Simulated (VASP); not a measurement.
Level of theory: PBE GGA with spin-orbit coupling, VASP's PBE PAW potentials (set 64) (plane waves; VASP 6.6.1).

Input for VASP

POSCAR:
```
Er
5.5725030
  0.6516287205   0.0000000000   0.0000000000
 -0.3258144500   0.5643270179   0.0000000000
  0.0000000000   0.0000000000   1.0000000000
Er
2
Cart
 -0.0000003856   0.3762182000   0.2500000000
  0.3258146562   0.1881088178   0.7500000000
```

**KPOINTS**
```
Automatic mesh
0
Gamma
10 10 6
0 0 0
```

### INCAR
```
SYSTEM = Er
PREC = Accurate
ENCUT = 300
EDIFF = 1E-6
NELM = 100
ALGO = Normal
LREAL = .FALSE.
LASPH = .TRUE.
ISMEAR = 1
SIGMA = 0.1
GGA = PE
LMAXMIX = 6
LWAVE = .FALSE.
LCHARG = .FALSE.
ISIF = 2
LSORBIT = .TRUE.
LNONCOLLINEAR = .TRUE.
GGA_COMPAT = .FALSE.
LORBIT = 11
```

POTCAR, in this order: Er (PBE.64 set). Program: vasp_ncl. The INCAR's line for the spin-polarised start is left out here.

Output

OUTCAR:
```
 ion  position               nearest neighbor table
   1  0.333  0.667  0.250-   2 3.49   2 3.49   2 3.49   2 3.49   2 3.49   2 3.49
   2  0.667  0.333  0.750-   1 3.49   1 3.49   1 3.49   1 3.49   1 3.49   1 3.49
  LATTYP: Found a hexagonal cell.
 ALAT       =     3.6312030000
 C/A-ratio  =     1.5346162140
 Subroutine PRICEL returns:
 Original cell was already a primitive cell.
 Subroutine GETGRP returns: Found 24 space group operations
The static configuration has the point symmetry D_3d.
 The point group associated with its full space group is D_6h.
The dynamic configuration has the point symmetry D_3d.
 Subroutine GETGRP returns: Found 12 space group operations
The overall configuration has the point symmetry S_6 .
 The point group associated with its full space group is C_6h.
 Subroutine INISYM returns: Found 12 space group operations
 Subroutine IBZKPT returns following result:
 Found     72 irreducible k-points:

 Following reciprocal coordinates:
            Coordinates               Weight
  0.000000  0.000000  0.000000      1.000000
  0.100000  0.000000  0.000000      6.000000
  0.200000  0.000000  0.000000      6.000000
  0.300000  0.000000  0.000000      6.000000
  0.400000  0.000000  0.000000      6.000000
  0.500000  0.000000  0.000000      3.000000
  0.100000  0.100000  0.000000      6.000000
  0.200000  0.100000  0.000000      6.000000
 -0.200000  0.300000  0.000000      6.000000
  0.300000  0.100000  0.000000      6.000000
 -0.300000  0.400000  0.000000      6.000000
  0.400000  0.100000  0.000000      6.000000
 -0.400000  0.500000  0.000000      6.000000
  0.200000  0.200000  0.000000      6.000000
  0.300000  0.200000  0.000000      6.000000
 -0.300000  0.500000  0.000000      6.000000
  0.400000  0.200000  0.000000      6.000000
  0.300000  0.300000  0.000000      6.000000
  0.000000  0.000000  0.166667      2.000000
  0.100000  0.000000  0.166667     12.000000
  0.200000  0.000000  0.166667     12.000000
  0.300000  0.000000  0.166667     12.000000
  0.400000  0.000000  0.166667     12.000000
  0.500000  0.000000  0.166667      6.000000
  0.100000  0.100000  0.166667     12.000000
  0.200000  0.100000  0.166667     12.000000
 -0.200000  0.300000 -0.166667     12.000000
  0.300000  0.100000  0.166667     12.000000
 -0.300000  0.400000 -0.166667     12.000000
  0.400000  0.100000  0.166667     12.000000
 -0.400000  0.500000 -0.166667     12.000000
  0.200000  0.200000  0.166667     12.000000
  0.300000  0.200000  0.166667     12.000000
 -0.300000  0.500000 -0.166667     12.000000
  0.400000  0.200000  0.166667     12.000000
  0.300000  0.300000  0.166667     12.000000
  0.000000  0.000000  0.333333      2.000000
  0.100000  0.000000  0.333333     12.000000
  0.200000  0.000000  0.333333     12.000000
  0.300000  0.000000  0.333333     12.000000
   k-points           NKPTS =     72   k-points in BZ     NKDIM =     72   number of bands    NBANDS=     58
   number of dos      NEDOS =    301   number of ions     NIONS =      2
   total plane-waves  NPLWV =  18432
   dimension x,y,z NGX =    24 NGY =   24 NGZ =   32
   dimension x,y,z NGXF=    48 NGYF=   48 NGZF=   64
   ions per type =               2
   PREC   = accura    normal or accurate (medium, high low for compatibility)
   ISTART =      0    job   : 0-new  1-cont  2-samecut
   ICHARG =      2    charge: 1-file 2-atom 10-const
   ISPIN  =      1    spin polarized calculation?
   LNONCOLLINEAR =      T non collinear calculations
   LSORBIT =      T    spin-orbit coupling
   INIWAV =      1    electr: 0-lowe 1-rand  2-diag
   ENCUT  =  300.0 eV  22.05 Ry    4.70 a.u.   5.13  5.13  7.87*2*pi/ulx,y,z
...
```

**OSZICAR**
```
...
DAV:  12    -0.130740222821E+02   -0.39190E+00   -0.25403E+00 16704   0.104E+01    0.110E+02
DAV:  13    -0.130792417716E+02   -0.52195E-02   -0.23006E-01 16616   0.388E+00    0.111E+02
DAV:  14    -0.130490501880E+02    0.30192E-01   -0.30469E-02 16384   0.127E+00    0.111E+02
DAV:  15    -0.126638124236E+02    0.38524E+00   -0.22619E-01 11980   0.683E+00    0.106E+02
DAV:  16    -0.126843338982E+02   -0.20521E-01   -0.55013E-02 15384   0.209E+00    0.105E+02
DAV:  17    -0.126797723565E+02    0.45615E-02   -0.21681E-02 14040   0.162E+00    0.105E+02
DAV:  18    -0.126446165474E+02    0.35156E-01   -0.54887E-01 12204   0.497E+00    0.105E+02
DAV:  19    -0.127622397292E+02   -0.11762E+00   -0.46386E-01 10912   0.484E+00    0.105E+02
DAV:  20    -0.132260288981E+02   -0.46379E+00   -0.18135E-01 12168   0.118E+01    0.102E+02
DAV:  21    -0.129254236701E+02    0.30061E+00   -0.13062E-01 11536   0.837E+00    0.102E+02
DAV:  22    -0.126228456889E+02    0.30258E+00   -0.37180E-01 12956   0.922E+00    0.103E+02
DAV:  23    -0.122063576206E+02    0.41649E+00   -0.66009E+00 11108   0.318E+01    0.112E+02
DAV:  24    -0.126471063187E+02   -0.44075E+00   -0.12663E+00 13320   0.186E+01    0.115E+02
DAV:  25    -0.125404012023E+02    0.10671E+00   -0.27837E-01 12228   0.137E+01    0.110E+02
DAV:  26    -0.119753379748E+02    0.56506E+00   -0.55431E+00 12130   0.202E+01    0.103E+02
DAV:  27    -0.123885925902E+02   -0.41325E+00   -0.32000E+00 11346   0.184E+01    0.963E+01
DAV:  28    -0.124838983362E+02   -0.95306E-01   -0.25405E-01 11340   0.118E+01    0.100E+02
DAV:  29    -0.124311420300E+02    0.52756E-01   -0.78602E-02 14330   0.388E+00    0.994E+01
DAV:  30    -0.126230730917E+02   -0.19193E+00   -0.22878E-01 12616   0.111E+01    0.986E+01
DAV:  31    -0.116465086005E+02    0.97656E+00   -0.43951E-01 10392   0.162E+01    0.990E+01
DAV:  32    -0.863329094878E+01    0.30132E+01   -0.13224E+00 10898   0.189E+01    0.951E+01
DAV:  33    -0.870156373257E+01   -0.68273E-01   -0.27497E-01 15010   0.572E+00    0.951E+01
DAV:  34    -0.870046340145E+01    0.11003E-02   -0.56420E-02 16448   0.222E+00    0.951E+01
DAV:  35    -0.861215688529E+01    0.88307E-01   -0.84597E-03 15904   0.985E-01    0.950E+01
DAV:  36    -0.907786117735E+01   -0.46570E+00   -0.61819E-02 10882   0.262E+00    0.964E+01
DAV:  37    -0.107511376427E+02   -0.16733E+01   -0.67880E-01 11834   0.863E+00    0.936E+01
DAV:  38    -0.109500944878E+02   -0.19896E+00   -0.16116E-01 12258   0.434E+00    0.972E+01
DAV:  39    -0.108046428821E+02    0.14545E+00   -0.58085E-02 13324   0.265E+00    0.983E+01
DAV:  40    -0.108251189500E+02   -0.20476E-01   -0.14542E-02 15156   0.140E+00    0.984E+01
DAV:  41    -0.121129268622E+02   -0.12878E+01   -0.49949E-01 11934   0.128E+01    0.999E+01
DAV:  42    -0.123589887426E+02   -0.24606E+00   -0.18717E-01 12782   0.986E+00    0.104E+02
DAV:  43    -0.121078991660E+02    0.25109E+00   -0.18940E+00 11800   0.111E+01    0.106E+02
DAV:  44    -0.122715424733E+02   -0.16364E+00   -0.95965E-01 11936   0.169E+01    0.102E+02
DAV:  45    -0.123712021171E+02   -0.99660E-01   -0.12630E-01 13838   0.594E+00    0.103E+02
DAV:  46    -0.122182514268E+02    0.15295E+00   -0.15567E-01 11864   0.112E+01    0.982E+01
DAV:  47    -0.121430348674E+02    0.75217E-01   -0.84102E-02 15092   0.358E+00    0.978E+01
DAV:  48    -0.121414951001E+02    0.15398E-02   -0.24933E-02 15244   0.297E+00    0.992E+01
DAV:  49    -0.122265783571E+02   -0.85083E-01   -0.89685E-02 14184   0.415E+00    0.984E+01
DAV:  50    -0.119995137816E+02    0.22706E+00   -0.13546E+00 12398   0.123E+01    0.940E+01
DAV:  51     0.297022915078E+03    0.30902E+03   -0.12453E+02 12742   0.515E+02    0.173E+02
DAV:  52     0.100924352606E+03   -0.19610E+03   -0.13029E+03 14304   0.828E+01    0.176E+03
DAV:  53     0.689342468692E+02   -0.31990E+02   -0.14195E+03 12056   0.254E+02    0.674E+02
DAV:  54     0.168517178994E+02   -0.52083E+02   -0.54465E+02 14220   0.117E+02    0.665E+02
DAV:  55    -0.751001468109E+02   -0.91952E+02   -0.14553E+03 15068   0.663E+01    0.440E+02
DAV:  56     0.462930685264E+03    0.53803E+03   -0.30892E+03 11876   0.561E+02    0.154E+03
DAV:  57     0.357706086965E+03   -0.10522E+03   -0.40114E+03 14692   0.268E+02    0.218E+03
DAV:  58     0.395047091598E+03    0.37341E+02   -0.61136E+03 14512   0.327E+02    0.549E+03
DAV:  59     0.858239019230E+03    0.46319E+03   -0.15103E+03 14728   0.288E+02    0.635E+03
DAV:  60     0.427835045299E+03   -0.43040E+03   -0.33040E+03 15678   0.172E+02    0.741E+03
DAV:  61    -0.578332460834E+03   -0.10062E+04   -0.97567E+03 13200   0.455E+02    0.213E+03
DAV:  62     0.286594175110E+03    0.86493E+03   -0.20807E+03 13572   0.384E+02    0.113E+03
DAV:  63     0.280563566244E+02   -0.25854E+03   -0.59934E+02 13508   0.275E+02    0.490E+02
DAV:  64     0.171590681489E+03    0.14353E+03   -0.17185E+02 12740   0.175E+02    0.445E+02
DAV:  65     0.850080082620E+03    0.67849E+03   -0.28230E+02 15152   0.335E+02    0.345E+02
DAV:  66     0.234582311996E+03   -0.61550E+03   -0.20256E+02 11910   0.289E+02    0.289E+02
DAV:  67     0.416950274727E+03    0.18237E+03   -0.37579E+01 13700   0.136E+02    0.260E+02
DAV:  68     0.619319786679E+03    0.20237E+03   -0.81091E+01 13448   0.192E+02    0.300E+02
DAV:  69     0.430702968750E+03   -0.18862E+03   -0.26425E+02 15190   0.759E+01    0.104E+03
DAV:  70     0.139948042480E+03   -0.29075E+03   -0.35455E+03 15266   0.127E+02    0.184E+03
DAV:  71     0.583445080423E+00   -0.13936E+03   -0.13023E+03 14054   0.352E+02    0.422E+02
DAV:  72     0.582252161525E+00   -0.11929E-02   -0.13110E+02 13732   0.961E+01    0.229E+02
DAV:  73    -0.190355022780E+01   -0.24858E+01   -0.22501E+01 16004   0.391E+01    0.794E+01
DAV:  74    -0.509126634344E+01   -0.31877E+01   -0.64187E+00 15192   0.439E+01    0.695E+01
DAV:  75    -0.540948154626E+01   -0.31822E+00   -0.62297E+00 15640   0.359E+01    0.792E+01
DAV:  76    -0.923009232964E+01   -0.38206E+01   -0.25733E+01 14224   0.390E+01    0.793E+01
DAV:  77    -0.118609543572E+02   -0.26309E+01   -0.40418E+00 13168   0.217E+01    0.923E+01
DAV:  78    -0.117552637667E+02    0.10569E+00   -0.10652E+00 14908   0.140E+01    0.954E+01
DAV:  79    -0.116006400087E+02    0.15462E+00   -0.45246E-01 14640   0.126E+01    0.958E+01
DAV:  80    -0.115989489414E+02    0.16911E-02   -0.34581E-01 15392   0.837E+00    0.968E+01
DAV:  81    -0.117329409236E+02   -0.13399E+00   -0.24045E-01 14400   0.141E+01    0.974E+01
DAV:  82    -0.119382113371E+02   -0.20527E+00   -0.26898E-01 12576   0.172E+01    0.966E+01
DAV:  83    -0.123058916632E+02   -0.36768E+00   -0.85910E-01 13024   0.147E+01    0.955E+01
DAV:  84    -0.132531534871E+02   -0.94726E+00   -0.42322E+00 13164   0.207E+01    0.941E+01
DAV:  85    -0.129094009693E+02    0.34375E+00   -0.14093E+00 13200   0.168E+01    0.938E+01
DAV:  86    -0.128063536474E+02    0.10305E+00   -0.14265E+00 13932   0.121E+01    0.934E+01
DAV:  87    -0.124122707788E+02    0.39408E+00   -0.71534E-01 11508   0.954E+00    0.944E+01
DAV:  88    -0.126176192852E+02   -0.20535E+00   -0.87256E-01 13216   0.106E+01    0.934E+01
DAV:  89    -0.129772684935E+02   -0.35965E+00   -0.52444E-01 11712   0.681E+00    0.916E+01
DAV:  90    -0.130595916172E+02   -0.82323E-01   -0.29795E-01 11554   0.874E+00    0.890E+01
DAV:  91    -0.130758625162E+02   -0.16271E-01   -0.45117E+00 10764   0.191E+01    0.866E+01
DAV:  92    -0.125903913310E+02    0.48547E+00   -0.64900E-01 10374   0.181E+01    0.826E+01
DAV:  93    -0.123572804959E+02    0.23311E+00   -0.22990E-01 13446   0.439E+00    0.826E+01
DAV:  94    -0.123042684446E+02    0.53012E-01   -0.37511E-02 16556   0.144E+00    0.826E+01
DAV:  95    -0.121074057264E+02    0.19686E+00   -0.13493E-02 12932   0.201E+00    0.824E+01
DAV:  96    -0.121453100280E+02   -0.37904E-01   -0.30398E-01 12076   0.219E+01    0.848E+01
DAV:  97    -0.116743359519E+02    0.47097E+00   -0.63660E-01 11680   0.158E+01    0.833E+01
DAV:  98    -0.119325687953E+02   -0.25823E+00   -0.11608E-01 10568   0.774E+00    0.802E+01
DAV:  99    -0.118447637796E+02    0.87805E-01   -0.30883E-02 13336   0.281E+00    0.791E+01
DAV: 100    -0.117866590442E+02    0.58105E-01   -0.93350E-03 14968   0.138E+00
   1 F= -.11786659E+02 E0= -.11780687E+02  d E =-.179158E-01  mag=    -0.0000    -0.0000     5.8736
```

### OUTCAR
```
------------------------ aborting loop EDIFF was not reached (unconverged)  ----------------------------
  FORCE on cell =-STRESS in cart. coord.  units (eV):
  Direction    XX          YY          ZZ          XY          YZ          ZX
  --------------------------------------------------------------------------------------
  Total      -14.8636889    -14.8636885     74.3499249      0.0000876      0.0000000     -0.0000000
  in kB     -374.2443017   -374.2442912   1872.0141327      0.0022051      0.0000000     -0.0000000
  external PRESSURE =     374.5085133 kB  Pullay stress =       0.0000000 kB
  volume of cell :       63.63
      direct lattice vectors                 reciprocal lattice vectors
     3.631203000  0.000000000  0.000000000     0.275390828  0.158997015  0.000000000
    -1.815602000  3.144714000  0.000000000     0.000000000  0.317993942  0.000000000
     0.000000000  0.000000000  5.572503000     0.000000000  0.000000000  0.179452573
 POSITION                                       TOTAL-FORCE (eV/Angst)
 -----------------------------------------------------------------------------------
     -0.00000      2.09648      1.39313         0.000000      0.000000      0.000000
      1.81560      1.04824      4.17938        -0.000000      0.000000      0.000000
 -----------------------------------------------------------------------------------
    total drift:                               -0.002929      0.001691     -0.001377
  FREE ENERGIE OF THE ION-ELECTRON SYSTEM (eV)
  ---------------------------------------------------
  free  energy   TOTEN  =       -11.7866590442 eV

  energy  without entropy=      -11.7687432714  energy(sigma->0) =      -11.78068712

 total charge

# of ion       s       p       d       f       tot
--------------------------------------------------
    1        2.131   5.802   0.408  11.305  19.645
    2        2.131   5.802   0.408  11.305  19.645
--------------------------------------------------
tot          4.261  11.603   0.816  22.609  39.290

 magnetization (x)

# of ion       s       p       d       f       tot
--------------------------------------------------
    1        0.000   0.000   0.000   0.000   0.000
    2        0.000   0.000   0.000   0.000   0.000
--------------------------------------------------
tot          0.000   0.000   0.000   0.000   0.000

 magnetization (y)

# of ion       s       p       d       f       tot
--------------------------------------------------
    1       -0.000   0.000  -0.000   0.000   0.000
    2       -0.000   0.000   0.000   0.000   0.000
--------------------------------------------------
tot         -0.000   0.000  -0.000   0.000   0.000

 magnetization (z)

# of ion       s       p       d       f       tot
--------------------------------------------------
    1        0.009   0.015   0.165   2.075   2.264
    2        0.009   0.015   0.165   2.075   2.264
--------------------------------------------------
tot          0.019   0.029   0.330   4.151   4.529

 Ion:    1  E_soc:     -2.0822181

 Ion:    2  E_soc:     -2.0822181
```
(Selected blocks of OUTCAR.)

stdout:
```
...
DAV:  87    -0.124122707788E+02    0.39408E+00   -0.71534E-01 11508   0.954E+00    0.944E+01
DAV:  88    -0.126176192852E+02   -0.20535E+00   -0.87256E-01 13216   0.106E+01    0.934E+01
DAV:  89    -0.129772684935E+02   -0.35965E+00   -0.52444E-01 11712   0.681E+00    0.916E+01
DAV:  90    -0.130595916172E+02   -0.82323E-01   -0.29795E-01 11554   0.874E+00    0.890E+01
DAV:  91    -0.130758625162E+02   -0.16271E-01   -0.45117E+00 10764   0.191E+01    0.866E+01
DAV:  92    -0.125903913310E+02    0.48547E+00   -0.64900E-01 10374   0.181E+01    0.826E+01
DAV:  93    -0.123572804959E+02    0.23311E+00   -0.22990E-01 13446   0.439E+00    0.826E+01
DAV:  94    -0.123042684446E+02    0.53012E-01   -0.37511E-02 16556   0.144E+00    0.826E+01
DAV:  95    -0.121074057264E+02    0.19686E+00   -0.13493E-02 12932   0.201E+00    0.824E+01
 WARNING: Sub-Space-Matrix is not hermitian in DAV            6
  1.322159531398948E-005
DAV:  96    -0.121453100280E+02   -0.37904E-01   -0.30398E-01 12076   0.219E+01    0.848E+01
 WARNING: Sub-Space-Matrix is not hermitian in DAV            8
  1.327927857626394E-005
DAV:  97    -0.116743359519E+02    0.47097E+00   -0.63660E-01 11680   0.158E+01    0.833E+01
 WARNING: Sub-Space-Matrix is not hermitian in DAV            6
  1.336776206568325E-005
DAV:  98    -0.119325687953E+02   -0.25823E+00   -0.11608E-01 10568   0.774E+00    0.802E+01
DAV:  99    -0.118447637796E+02    0.87805E-01   -0.30883E-02 13336   0.281E+00    0.791E+01
DAV: 100    -0.117866590442E+02    0.58105E-01   -0.93350E-03 14968   0.138E+00

 -----------------------------------------------------------------------------
|                                                                             |
|           W    W    AA    RRRRR   N    N  II  N    N   GGGG   !!!           |
|           W    W   A  A   R    R  NN   N  II  NN   N  G    G  !!!           |
|           W    W  A    A  R    R  N N  N  II  N N  N  G       !!!           |
|           W WW W  AAAAAA  RRRRR   N  N N  II  N  N N  G  GGG   !            |
|           WW  WW  A    A  R   R   N   NN  II  N   NN  G    G                |
|           W    W  A    A  R    R  N    N  II  N    N   GGGG   !!!           |
|                                                                             |
|     The electronic self-consistency was not achieved in the given           |
|     number of steps (NELM). The forces and other quantities evaluated       |
|     might not be reliable so examine the results carefully. If you find     |
|     spurious results, we suggest increasing NELM, if you were close to      |
|     convergence or switching to a different ALGO or adjusting the           |
|     density mixing parameters otherwise.                                    |
|                                                                             |
 -----------------------------------------------------------------------------

   1 F= -.11786659E+02 E0= -.11780687E+02  d E =-.179158E-01  mag=    -0.0000    -0.0000     5.8736
```

Convergence was not reached: the energy still jumps between steps at the end, so the printed energy, moments and stress are those of an unfinished density, not of erbium's ground state. The huge, strongly anisotropic stress in particular says nothing about the cell. The run has a ferromagnetic start with the moments along z.

The structure comes from a computed database's Er entry; how it stands against other phases isn't given here. The cell was not relaxed at this level. The run is one of a series of settings (GGA_COMPAT = .FALSE., ISPIN removed, LNONCOLLINEAR = .TRUE., LSORBIT = .TRUE., another spin-polarised start, program vasp_ncl against the base run), some of them coarse on purpose.
